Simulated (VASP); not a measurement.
Data:

```xyz
2
Lattice="1.4966 -2.5921 0.0000 1.4966 2.5921 0.0000 0.0000 0.0000 5.8510" Properties=species:S:1:pos:R:3 pbc="T T T"
Cd     1.4966     0.8640     1.4628
Cd     1.4966    -0.8640     4.3883
```

Computed with PBE GGA, VASP's PBE PAW potentials (set 64) (plane waves; VASP 6.6.1). Numerical set-up: 480 eV cut-off, 14×14×6 Γ-centred mesh, first-order Methfessel-Paxton smearing of 0.10 eV, potentials Cd.

Energy and stress use the plane-wave basis of the starting cell.

Question: The ions, cell shape and volume at an external pressure of 20.0 GPa are relaxed. Give the cell that the relaxation ends in.

Answer: 
```xyz
2
Lattice="1.4533 -2.5172 0.0000 1.4533 2.5172 0.0000 0.0000 0.0000 4.9067" Properties=species:S:1:pos:R:3 pbc="T T T"
Cd     1.4533     0.8391     1.2267
Cd     1.4533    -0.8391     3.6800
```
Space group P6_3/mmc (194), at a tolerance of 0.03 Å.

Question: How do energy and volume change from the first to the last step?

Answer: The energy (σ→0) changes by +226.8 meV/atom and the volume by -20.9 %, in 14 ionic steps.

The compound is Cd in the hcp structure. This run relaxes it under an external pressure of 20 GPa. Symmetry was kept, so distortions that lower it aren't found.
